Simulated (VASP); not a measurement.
Given:

```yaml
crystal:
  lattice:
    - [-1.80011, 3.13403, 3.78168]
    - [1.80011, -3.13403, 3.78168]
    - [1.80011, 3.13403, -3.78168]
  atoms:
    - { symbol: Mn, position: [0.00000, 0.00000, 0.00000] }
    - { symbol: Al, position: [0.50000, 0.50000, 0.00000] }
    - { symbol: F, position: [0.79187, 0.50000, 0.29187] }
    - { symbol: F, position: [0.20813, 0.50000, 0.70813] }
    - { symbol: F, position: [0.26350, 0.26350, 0.00000] }
    - { symbol: F, position: [0.73650, 0.73650, 0.00000] }
    - { symbol: F, position: [0.50000, 0.00000, 0.50000] }
```

These are PBEsol GGA, VASP's PBE PAW potentials (set 64) (plane waves; VASP) values and carry that method's errors. Numerical set-up: 520 eV cut-off, 8×8×8 Γ-centred mesh, tetrahedra with Blöchl corrections, potentials Mn_pv Al F.

The cores are frozen, which limits the accuracy of field gradients. The run has a spin-polarised start. Other spin orders were not tried in this run.

Problem. Give the principal components of the electric field gradient (V/Å²) and the asymmetry η at each nucleus, with the axes ordered as |Vzz| ≥ |Vxx| ≥ |Vyy| and η = (Vyy − Vxx)/Vzz.

Solution. 
```tsv
atom	Vxx	Vyy	Vzz	η
Mn1	56.2	4.2	-60.5	0.86
Al2	6.2	3.1	-9.3	0.33
F3	61.4	16.7	-78.0	0.57
F4	61.4	16.7	-78.0	0.57
F5	-58.3	-53.1	111.4	0.05
F6	-58.3	-53.1	111.4	0.05
F7	-72.9	-43.2	116.1	0.26
```

The structure comes from a computed database's MnAlF5 entry (Immm); how it stands against other phases isn't given here. It was relaxed first.
